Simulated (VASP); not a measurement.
A convergence study with VASP on Sn (diamond): one setting is varied, all else stays as given below, so the limit is that of these other settings. The cell's lengths are 1 % over those of the tabulated start and one atom is moved, so it is off equilibrium.

```yaml
crystal:
  lattice:
    - [0.00000, 3.27694, 3.27694]
    - [3.27694, 0.00000, 3.27694]
    - [3.27694, 3.27694, 0.00000]
  atoms:
    - { symbol: Sn, position: [0.00000, 0.00000, 0.00000] }
    - { symbol: Sn, position: [0.24075, 0.25925, 0.25925] }
```

Computed with PBE GGA, VASP's PBE PAW potentials (set 64) (plane waves; VASP). The tightest run used: 1000 eV cut-off, 8×8×8 Γ-centred mesh, Gaussian smearing of 0.050 eV, potentials Sn_d.

Question: The settings run are ENCUT = 150; ENCUT = 200; ENCUT = 250; ENCUT = 300; ENCUT = 350; ENCUT = 400; ENCUT = 450; ENCUT = 500; ENCUT = 550; ENCUT = 600; ENCUT = 650; ENCUT = 700; ENCUT = 750; ENCUT = 800; ENCUT = 850; ENCUT = 1000. From which on does the stress (every component) stay within 0.5 GPa of the tightest run?

Answer: From ENCUT = 250 on: it is off by 0.19 there and by no more than 0.5 in any finer run, while ENCUT = 200 is off by 14.84.
```tsv
setting	E (eV/atom)	pressure (GPa)	largest force (eV/Å)	plane waves	difference judged (GPa)
ENCUT = 150	0.1013	-186.72	0.357	304	188.65
ENCUT = 200	-3.7066	-12.93	0.436	464	14.84
ENCUT = 250	-3.8273	1.71	0.424	648	0.19
ENCUT = 300	-3.8267	1.56	0.424	869	0.35
ENCUT = 350	-3.8252	1.58	0.423	1058	0.33
ENCUT = 400	-3.8264	1.85	0.423	1303	0.06
ENCUT = 450	-3.8266	1.91	0.423	1540	0.00
ENCUT = 500	-3.8264	1.87	0.424	1812	0.04
ENCUT = 550	-3.8263	1.87	0.424	2085	0.04
ENCUT = 600	-3.8264	1.90	0.423	2397	0.01
ENCUT = 650	-3.8264	1.91	0.423	2689	0.00
ENCUT = 700	-3.8264	1.91	0.423	2996	0.00
ENCUT = 750	-3.8264	1.90	0.423	3306	0.01
ENCUT = 800	-3.8264	1.90	0.423	3695	0.00
ENCUT = 850	-3.8264	1.91	0.423	3988	0.00
ENCUT = 1000	-3.8263	1.91	0.423	5092	0.00
```

The compound is Sn in the diamond structure, grey tin, stable below 13 °C. The cell was not relaxed at this level, atoms are displaced from their ideal sites.
